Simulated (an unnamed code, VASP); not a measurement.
# LiBeH3 (perovskite type (invented)): VASP beside the unnamed code

One calculation is typed for both programs; each brings its own data sets. How far apart do they land? The cell is generated by rule, not measured, and may not be a known phase. The cell is taken from a series of runs on this material, whose earlier steps may have relaxed, scaled, displaced or heated it; both programs get it as it stands.

Main program and level: unnamed code; plane waves, with VASP 6.6.1 beside it; PBEsol.

### 1. Set-up

Symmetry: Pm-3m, No. 221, cubic system. Conventional cell: a = 3.156 Å, b = 3.156 Å, c = 3.156 Å, α = 90.00°, β = 90.00°, γ = 90.00°. Li has 12 H at 2.23 Å nearest. Nearest to Be lie 6 H at 1.58 Å. Nearest to H lie 2 Be at 1.58 Å. Farther neighbours are not listed.

As a file:

```
Li Be H
1.0
     3.15612    0.00000    0.00000
     0.00000    3.15612    0.00000
     0.00000    0.00000    3.15612
Li Be H
1 1 3
Cartesian
  0.0000 0.0000 0.0000
  1.5781 1.5781 1.5781
  1.5781 1.5781 0.0000
  1.5781 0.0000 1.5781
  0.0000 1.5781 1.5781
```

### 2. VASP: relaxation of cell and atoms, PBEsol

The relaxed volume is the usual yardstick between codes: in a stiff, nearly cubic crystal its relative difference is about their pressure difference at one cell divided by the bulk modulus.

Lines of VASP's logs that name or quote its potential files are left out.

File INCAR:

```
ALGO = Normal
EDIFF = 1E-7
EDIFFG = -0.001
ENCUT = 600
GGA = PS
IBRION = 2
ISIF = 3
ISMEAR = 0
LASPH = T
LCHARG = F
LREAL = F
LWAVE = F
NELM = 60
NSW = 80
PREC = Accurate
SIGMA = 0.01
```

File POSCAR:

```
LiBeH3
1.0
    3.1561177112      0.0000000000      0.0000000000
    0.0000000000      3.1561177112      0.0000000000
    0.0000000000      0.0000000000      3.1561177112
Li Be H
1 1 3
Direct
    0.0000000000      0.0000000000      0.0000000000
    0.5000000000      0.5000000000      0.5000000000
    0.5000000000      0.5000000000      0.0000000000
    0.5000000000      0.0000000000      0.5000000000
    0.0000000000      0.5000000000      0.5000000000
```

File KPOINTS:

```
k-points
0
Gamma
  8 8 8
```

The projector-augmented-wave data sets are Li_sv, Be and H (PBE family, release 64).

Launch:

```bash
mpirun -np 1 vasp_std > vasp.out
```

Numbers of over 12 decimals in the logs are rounded to 6 here.

Log:

```text
[banner, memory and clock lines left out]
POSCAR found type information on POSCAR LiBeH
 POSCAR found :  3 types and       5 ions
|                                                                             |
|                                                                             |
|     You enforced a specific xc type in the INCAR file but a different       |
|     [... a line on the potential file left out ...]
|     I HOPE YOU KNOW WHAT YOU ARE DOING!                                     |
|                                                                             |

 LDA part: xc-table for (Slater+PW92), standard interpolation
 POSCAR, INCAR and KPOINTS ok, starting setup
 FFT: planning ... GRIDC
 FFT: planning ... GRID_SOFT
 FFT: planning ... GRID
 WAVECAR not read
 entering main loop
N       E                     dE             d eps       ncg     rms          rms(c)
DAV:   1     0.514645029959E+00    0.51465E+00   -0.33266E+03   560   0.984E+02
DAV:   2    -0.168647574614E+02   -0.17379E+02   -0.16924E+02   808   0.117E+02
DAV:   3    -0.171267107017E+02   -0.26195E+00   -0.26195E+00   704   0.164E+01
DAV:   4    -0.171311728800E+02   -0.44622E-02   -0.44622E-02   888   0.172E+00
DAV:   5    -0.171311842769E+02   -0.11397E-04   -0.11397E-04   736   0.824E-02    0.455E+00
DAV:   6    -0.167017477027E+02    0.42944E+00   -0.25216E-01   768   0.283E+00    0.246E+00
DAV:   7    -0.165096984984E+02    0.19205E+00   -0.43232E-01   816   0.393E+00    0.296E-01
DAV:   8    -0.165104905980E+02   -0.79210E-03   -0.10425E-02   672   0.968E-01    0.723E-02
DAV:   9    -0.165103545211E+02    0.13608E-03   -0.33394E-04   928   0.124E-01    0.153E-02
DAV:  10    -0.165103554319E+02   -0.91073E-06   -0.23595E-05   688   0.447E-02    0.331E-03
DAV:  11    -0.165103553705E+02    0.61395E-07   -0.59648E-07   888   0.652E-03
   1 F= -.16510355E+02 E0= -.16510355E+02  d E =-.165104E+02
       N       E                     dE             d eps       ncg     rms          rms(c)
DAV:   1    -0.165103561830E+02   -0.75110E-06   -0.24294E-06   744   0.181E-02    0.277E-03
DAV:   2    -0.165103561815E+02    0.14311E-08   -0.31154E-07   680   0.424E-03
   2 F= -.16510356E+02 E0= -.16510356E+02  d E =-.811059E-06
       N       E                     dE             d eps       ncg     rms          rms(c)
DAV:   1    -0.165103568887E+02   -0.70576E-06   -0.20095E-05   640   0.537E-02    0.750E-03
DAV:   2    -0.165103569169E+02   -0.28167E-07   -0.33082E-06   712   0.144E-02    0.544E-03
DAV:   3    -0.165103567901E+02    0.12675E-06   -0.49521E-07  1016   0.505E-03    0.206E-03
DAV:   4    -0.165103567355E+02    0.54608E-07   -0.40046E-08   424   0.195E-03
   3 F= -.16510357E+02 E0= -.16510357E+02  d E =-.136506E-05
[... lines that VASP prints between these steps are left out, but for these:]
 ZBRENT: can't locate minimum, use default step
 reached required accuracy - stopping structural energy minimisation
```

OUTCAR, selected parts (step 2):

```text
 ion  position               nearest neighbor table
   1  0.000  0.000  0.000-
   2  0.500  0.500  0.500-   3 1.58   4 1.58   5 1.58   3 1.58   4 1.58   5 1.58
   3  0.500  0.500  0.000-   2 1.58   2 1.58
   4  0.500  0.000  0.500-   2 1.58   2 1.58
   5  0.000  0.500  0.500-   2 1.58   2 1.58

----------------------------------------------------------------------------------------

  volume of cell :      31.4383

  direct lattice vectors                    reciprocal lattice vectors
     3.156117711  0.000000000  0.000000000     0.316844963  0.000000000  0.000000000
     0.000000000  3.156117711  0.000000000     0.000000000  0.316844963  0.000000000
     0.000000000  0.000000000  3.156117711     0.000000000  0.000000000  0.316844963

 Following reciprocal coordinates:
            Coordinates               Weight
  0.000000  0.000000  0.000000      1.000000
  0.125000  0.000000  0.000000      6.000000
  0.250000  0.000000  0.000000      6.000000
  0.375000  0.000000  0.000000      6.000000
  0.500000  0.000000  0.000000      3.000000
  0.125000  0.125000  0.000000     12.000000
  0.250000  0.125000  0.000000     24.000000
  0.375000  0.125000  0.000000     24.000000
  0.500000  0.125000  0.000000     12.000000
  0.250000  0.250000  0.000000     12.000000
  0.375000  0.250000  0.000000     24.000000
  0.500000  0.250000  0.000000     12.000000
  0.375000  0.375000  0.000000     12.000000
  0.500000  0.375000  0.000000     12.000000
  0.500000  0.500000  0.000000      3.000000
  0.125000  0.125000  0.125000      8.000000
  0.250000  0.125000  0.125000     24.000000
  0.375000  0.125000  0.125000     24.000000
  0.500000  0.125000  0.125000     12.000000
  0.250000  0.250000  0.125000     24.000000
  0.375000  0.250000  0.125000     48.000000
  0.500000  0.250000  0.125000     24.000000
[...]
band No.  band energies     occupation
      1     -43.0853      2.00000
      2      -6.0912      2.00000
      3      -2.7291      2.00000
      4       3.4593      2.00000
      5       7.4110      0.00000
      6       7.4110      0.00000
      7      11.5427      0.00000
      8      12.5862      0.00000

 k-point     5 :       0.5000    0.0000    0.0000
  band No.  band energies     occupation
      1     -43.0844      2.00000
      2      -5.4565      2.00000
      3      -3.7222      2.00000
      4       3.5916      2.00000
      5       7.8923      0.00000
      6       7.8923      0.00000
      7      11.7350      0.00000
      8      11.8982      0.00000

 k-point     6 :       0.1250    0.1250    0.0000
  band No.  band energies     occupation
      1     -43.0881      2.00000
      2      -7.2108      2.00000
      3       0.9110      2.00000
      4       2.0292      2.00000
      5       6.2633      0.00000
      6       6.8701      0.00000
      7       8.5065      0.00000
      8      13.9871      0.00000

 k-point     7 :       0.2500    0.1250    0.0000
  band No.  band energies     occupation
      1     -43.0863      2.00000
      2      -6.7091      2.00000
      3      -0.8600      2.00000
      4       2.0660      2.00000
      5       6.8131      0.00000
      6       7.5031      0.00000
      7      10.6240      0.00000
      8      12.4868      0.00000

 [... further k-points ...]

------------------------ aborting loop because EDIFF is reached ----------------------------------------

  FORCE on cell =-STRESS in cart. coord.  units (eV):
  Direction    XX          YY          ZZ          XY          YZ          ZX
  --------------------------------------------------------------------------------------
  augment    18.96053    18.96053    18.96053     0.00000     0.00000     0.00000
  -------------------------------------------------------------------------------------
  Total        0.0020625      0.0020625      0.0020625      0.0000000      0.0000000     -0.0000000
  in kB        0.1051741      0.1051741      0.1051741      0.0000000      0.0000000     -0.0000000
  external PRESSURE =       0.1051741 kB  Pullay stress =       0.0000000 kB

 VOLUME and BASIS-vectors are now :
 -----------------------------------------------------------------------------
  energy-cutoff  :      600.00
  volume of cell :       31.42
      direct lattice vectors                 reciprocal lattice vectors
     3.155458109 -0.000000000  0.000000000     0.316911195  0.000000000  0.000000000
    -0.000000000  3.155458109  0.000000000     0.000000000  0.316911195  0.000000000
    -0.000000000 -0.000000000  3.155458109    -0.000000000 -0.000000000  0.316911195

 POSITION                                       TOTAL-FORCE (eV/Angst)
 -----------------------------------------------------------------------------------
      0.00000      0.00000      0.00000         0.000000      0.000000      0.000000
      1.57773      1.57773      1.57773         0.000000     -0.000000      0.000000
      1.57773      1.57773      0.00000        -0.000000      0.000000      0.000000
      1.57773     -0.00000      1.57773        -0.000000     -0.000000      0.000000
     -0.00000      1.57773      1.57773        -0.000000     -0.000000      0.000000
 -----------------------------------------------------------------------------------
    total drift:                               -0.000000      0.000000      0.000000

  FREE ENERGIE OF THE ION-ELECTRON SYSTEM (eV)
  ---------------------------------------------------
  free  energy   TOTEN  =       -16.5103567355 eV

  energy  without entropy=      -16.5103567355  energy(sigma->0) =      -16.51035674

 reached required accuracy - stopping structural energy minimisation

[... 17 further parts left out ...]
```

### 3. The unnamed code: relaxation of cell and atoms, PBEsol

The unnamed code runs on its default PAW (the set named soft_2) files.

The same cell, functional and mesh now go to the unnamed code, which takes its cutoff from its data sets.

File input.yaml:

```yaml
crystal:
  lattice:
    - [3.1561177112, 0.0, 0.0]
    - [0.0, 3.1561177112, 0.0]
    - [0.0, 0.0, 3.1561177112]
  atoms:
    - { symbol: Li, position: [0.0, 0.0, 0.0] }
    - { symbol: Be, position: [0.5, 0.5, 0.5] }
    - { symbol: H, position: [0.5, 0.5, 0.0] }
    - { symbol: H, position: [0.5, 0.0, 0.5] }
    - { symbol: H, position: [0.0, 0.5, 0.5] }
kpoints:
  mp_grid: { grid: [8, 8, 8] }
hamiltonian:
  xc: pbesol
scf:
  occupations: { method: fixed }
output:
  forces: true
  stress: true
  eigenvalues: true
relax:
  adjacent_minimum: "off"
  f_tol: 0.001
  max_steps: 60
  cell: { stress_tol: 0.01 }
```

Launch:

```bash
dft run input.yaml --threads 4 --pin off --max-ram 9216MiB --backend cpu --events-out ev --progress --plain --runs-dir out
```

Log:

```text
Engine: dft, x86_64-unknown-linux-gnu
Pseudopotentials: kind: paw
Pseudopotential: Li, paw, valence charge 3, recommended cutoff 420 eV (normal), Li.paw
Pseudopotential: Be, paw, valence charge 2, recommended cutoff 420 eV (normal), Be.paw
Pseudopotential: H, paw, valence charge 1, recommended cutoff 420 eV (normal), H.paw
Functional definition: PBEsol
  exchange = pbesol_x
  correlation = pbesol_c
Crystal: 5 atoms, lattice volume = 31.438 Å³
Basis set: ecut = 420 eV, 619 PW (Γ), exchange–correlation on 48×48×48 points (8 copies of the dense FFT grid, shifted against one another)
Bands: 9, of which v1, the nominal top of the filled ones, is band 4 counted from 1 (3 counted from 0)
Symmetry: 48 space group operations
Space group: Pm-3m (ITA 221), of the structure as read, at distance tolerance 3.2e-5 Å
k-points: 35 of 512
Non-local potential: Li, projectors of the file, l = 0: 3, l = 1: 2, l = 2: 1
Non-local potential: Be, projectors of the file, l = 0: 2, l = 1: 2, l = 2: 1
Non-local potential: H, projectors of the file, l = 0: 2, l = 1: 1
PAW form: soft (Blöchl's): semilocal exchange-correlation on the pseudo side does not see the compensation charge
PAW frozen core: Be, regenerated for the run's functional, and the local potential with it (the file was generated under x = pbe(κ = 0.804, μ = 0.219515), c = pbe(β = 0.066725))
PAW one-centre angular grid: Li, 110 points (default); XC on 64 Gauss nodes
PAW one-centre angular grid: Be, 110 points (default); XC on 64 Gauss nodes
PAW one-centre angular grid: H, 110 points (default); XC on 64 Gauss nodes
Initial density: superposition of atomic densities (neutral atoms: chi_scale 0, normalization atom), corrected by the library's trained network
Initial wavefunctions: pseudopotential atomic-orbital guess
Functional: x = pbesol(κ = 0.804, μ = 0.123457), c = pbesol(β = 0.046)
SCF iter   1: F=—  HF=-340.946588 eV  |F-HF|=—  |Δ(HF+E_count)|=         —  Δρ=6.78e-3  dr2=8.63e-3  ethr=1.77e-3  ⟨swp⟩=4.3  Hψ=2006  notcnv=0  defer=75
preconditioner: auto → none  [insulator: Δε(μ)=1.087 eV  Ē_g=11.937 eV  n_scr=6 (ndim 8)  ℏωp=16.2 eV  f_vac=0.000  ε∞_Penn≈2.8]
SCF iter   2: F=—  HF=-340.943321 eV  |F-HF|=—  |Δ(HF+E_count)|=   3.27e-3  Δρ=2.49e-3  dr2=1.14e-3  ethr=1.08e-4  ⟨swp⟩=1.3  Hψ=604  notcnv=0  defer=87
SCF iter   3: F=—  HF=-340.942808 eV  |F-HF|=—  |Δ(HF+E_count)|=   5.14e-4  Δρ=6.26e-5  dr2=7.98e-7  ethr=1.43e-5  ⟨swp⟩=2.9  Hψ=483  notcnv=0  defer=96
SCF iter   4: F=—  HF=-340.942738 eV  |F-HF|=—  |Δ(HF+E_count)|=   6.94e-5  Δρ=9.99e-6  dr2=1.81e-8  ethr=9.97e-9  ⟨swp⟩=2.1  Hψ=399  notcnv=0  defer=35
iter 5 did not close the SCF: its close was put off for the readings that it lacked (scf_convergence_deferred on its scf_iter line)
SCF iter   5: F=-340.942738 eV  HF=-340.942738 eV  |F-HF|=7.69e-10  |Δ(HF+E_count)|=   2.54e-9  Δρ=2.81e-6  dr2=7.22e-10  ethr=2.26e-10  ⟨swp⟩=2.2  Hψ=389  notcnv=0  defer=35
SCF iter   6: F=-340.942738 eV  HF=-340.942738 eV  |F-HF|=9.66e-13  |Δ(HF+E_count)|=  9.05e-10  Δρ=1.66e-7  dr2=6.33e-12  ethr=9.03e-12  ⟨swp⟩=5.0  Hψ=1507  notcnv=0
SCF 1 converged in 6 iterations: F = -340.942738 eV  dr2 = 6.33e-12
  greatest PAW one-centre occupation: 0.999 electrons in one spin orbital (limit 2), on the Li atom at site 0 (counted from 0), in its partial waves of l = 0
relax step   1: F+E_penalty+E_count = -340.94273830 eV  Δ(F+E_penalty+E_count) = +0.000e0 eV  max|allowed force component| = 6.327e-31 eV/Å  Δτ_max = 0.0000 Å  P = -0.002 GPa  Ω = 31.438 Å³  (6 SCF iters, dr2 threshold 1.00e-7 eV, accepted)
Initial density: handed on by an earlier stage of this run
Initial wavefunctions: pseudopotential atomic-orbital guess (no wavefunctions were taken with the density)
iter 1 solved again at ethr=2.37e-8 eV; its pass at ethr=3.10e-3 eV (dr2=1.90e-6 eV) is discarded
SCF iter   1: F=—  HF=-340.942808 eV  |F-HF|=—  |Δ(HF+E_count)|=         —  Δρ=1.26e-6  dr2=3.03e-10  ethr=2.37e-8  ⟨swp⟩=2.1  Hψ=2787  notcnv=0  defer=99
preconditioner: auto → none  [insulator: Δε(μ)=1.152 eV  Ē_g=11.959 eV  n_scr=6 (ndim 8)  ℏωp=16.2 eV  f_vac=0.000  ε∞_Penn≈2.8]
SCF iter   2: F=—  HF=-340.942738 eV  |F-HF|=—  |Δ(HF+E_count)|=   6.93e-5  Δρ=7.25e-7  dr2=1.60e-10  ethr=3.78e-12  ⟨swp⟩=3.0  Hψ=521  notcnv=0  defer=40
SCF iter   3: F=—  HF=-340.942738 eV  |F-HF|=—  |Δ(HF+E_count)|=  2.67e-12  Δρ=4.79e-7  dr2=6.48e-11  ethr=1.99e-12  ⟨swp⟩=1.0  Hψ=280  notcnv=0  defer=40
SCF iter   4: F=-340.942738 eV  HF=-340.942738 eV  |F-HF|=6.25e-13  |Δ(HF+E_count)|=  6.14e-12  Δρ=8.33e-8  dr2=1.33e-12  ethr=1.00e-12  ⟨swp⟩=6.9  Hψ=1749  notcnv=0
SCF 2 converged in 4 iterations: F = -340.942738 eV  dr2 = 1.33e-12
relax step   2: F+E_penalty+E_count = -340.94273830 eV  Δ(F+E_penalty+E_count) = -5.116e-13 eV  max|allowed force component| = 6.163e-31 eV/Å  Δτ_max = 0.0000 Å  P = -0.002 GPa  Ω = 31.438 Å³  stress off target by 2.05e-3 GPa  SCF on the basis re-selected at this cell (its energy is not comparable with the rows above)  (4 SCF iters)
basis re-selected at this cell: Δ(F+E_penalty+E_count) = -5.116e-13 eV, ΔP = -0.000 GPa vs the last step (what re-selecting the basis moved, of the pressure what is left beyond the Pulay correction that the steps carried, after the strain that the cell walked since its last selection, with what the two solves' SCF thresholds leave and, on support functions, any second-order correction that the steps lacked; it is no  [...]
SCF converged after 4 iterations
Free energy (F): -340.942738 eV
Harris-Foulkes:  -340.942738 eV  (|F-HF|=6.25e-13)
Internal energy: -340.942738 eV  (E = F + TS)
E sigma→0 (E₀):  -340.942738 eV
Fermi energy:    4.344854 eV
--- Per-component energies (eV) ---
  E_band       = -93.387843
  E_kinetic    = 84.460515
  E_local      = -141.789301  (includes V_loc(G=0)·N_el)
  E_nonlocal   = -24.722594
  E_hartree    = 36.934469
  E_xc         = -57.639523
  E_vxc        = -70.345100  (∫ρ·V_xc dr)
  E_paw        = -78.160325  (= ΣΔE_a)
  E_vpaw       = -14.856772  (= ΣTr[D̂ρ^β])
  E_aug_tail   = -0.003528  (compensation charges beyond the density's cutoff)
  E_ewald      = -160.031982
  E_core_change = 0.009531  (= ΣΔE_core)
  E_smearing   = -0.000000  (= −TS)
  E_closure    = -0.000000  (closes the sum)
  Σ components = -340.942738   (vs F -340.942738, Δ=0.00e0)
--- Forces (eV/Å), atoms counted from 1 ---
  atom   1  Li    -0.00000000    -0.00000000     0.00000000
  atom   2  Be     0.00000000    -0.00000000     0.00000000
  atom   3  H      0.00000000    -0.00000000    -0.00000000
  atom   4  H     -0.00000000    -0.00000000     0.00000000
  atom   5  H      0.00000000     0.00000000     0.00000000
  max |Σ_I F_I| component: 1.11e-30 eV/Å
--- Stress (GPa, compression-positive) ---
       -0.002051       0.000000       0.000000
       -0.000000      -0.002051       0.000000
       -0.000000       0.000000      -0.002051
  P = ⅓ Tr σ = -0.0021 GPa (-0.021 kbar)
--- Band table (eV; the first three rows and the last of 35) ---
  k-point 0: bands = ["-42.3577", "-6.7923", "3.5584", "3.5584", "6.6302", "6.6302", "6.6302", "14.5186", "17.6945"]
  k-point 1: bands = ["-42.3570", "-6.6229", "2.0275", "3.6596", "6.8244", "6.8244", "8.3463", "14.6615", "16.8429"]
  k-point 2: bands = ["-42.3551", "-6.1212", "-0.1280", "3.9210", "7.3802", "7.3802", "10.7788", "15.1394", "15.1394"]
  k-point 34: bands = ["-42.3429", "-0.8884", "-0.8884", "-0.8884", "5.4971", "6.1706", "6.1706", "6.1706", "14.0498"]
--- Relaxed structure (1 steps of the walk, 1 accepted, 1 SCFs on fresh bases) ---
  F+E_penalty+E_count = -340.94273830 eV   max|allowed force component| = 6.163e-31 eV/Å   (the final SCF, on the basis selected at the relaxed cell)
  cell:  # Å, volume = 31.4383 Å³
    - [3.1561177112, 0.0, 0.0]
    - [0.0, 3.1561177112, 0.0]
    - [0.0, 0.0, 3.1561177112]
  atoms:
    - { symbol: Li, position: [0.0, 0.0, 0.0] }
    - { symbol: Be, position: [0.5, 0.5, 0.5] }
    - { symbol: H, position: [0.5, 0.5, 0.0] }
    - { symbol: H, position: [0.5, 0.0, 0.5] }
    - { symbol: H, position: [0.0, 0.5, 0.5] }
```

It took 0.84 s on 4 threads of Intel Xeon Platinum 8259CL at 2.50GHz (Skylake/Cascade Lake), shared host; peak memory 0.35 GiB.

In the SCF lines HF is the Harris–Foulkes energy and dr2 the Hartree energy of the density residual, in eV; the loop may stop once dr2 is under the threshold and the program's other checks hold. Hψ counts applications of the Hamiltonian.

### 4. Comparison

Known differences besides the potentials themselves: fixed occupations in the unnamed code, narrow Gaussian smearing in VASP; the cutoff is 420 eV in the unnamed code and 600 eV in VASP; the unnamed code makes its cores anew for this functional, VASP keeps those of its PBE data sets; the unnamed code adds a Pulay correction to the stress that steers its cell, VASP none. Total energies have different zeros and are not compared.

Compared:

| quantity | unnamed code | VASP | difference |
| --- | --- | --- | --- |
| volume (Å³) | 31.44 | 31.42 | +0.06 % |
| edge a after relaxation, in the typed setting (Å) | 3.156 | 3.155 | +0.02 % |

### 5. Outcome

| Property | Result |
| --- | --- |
| difference in volume (relaxation of cell and atoms, PBEsol) | 0.063 % |

What this shows: The difference in volume is 0.063 % (relaxation of cell and atoms, PBEsol), within the 1.2 % picked in this series as the mark of a large difference, as far as the stopping tolerances let one tell. How closely two codes agree says nothing of how well the functional describes the real material.

[Lines on the potential files, build, host, timing and source positions are cut from VASP's logs without a mark.]

[Logs are printed without paths, hosts, clocks, repeated set-up lines and the standing remarks that a program may print on its own settings, such as how far it seeks lower states.]

[Hosts, paths, dates, database ids (printed as entryN), source tags and the programs' standing remarks are cut or masked in the printed files.]

[VASP runs that did not converge can be left out without a line of their own.]
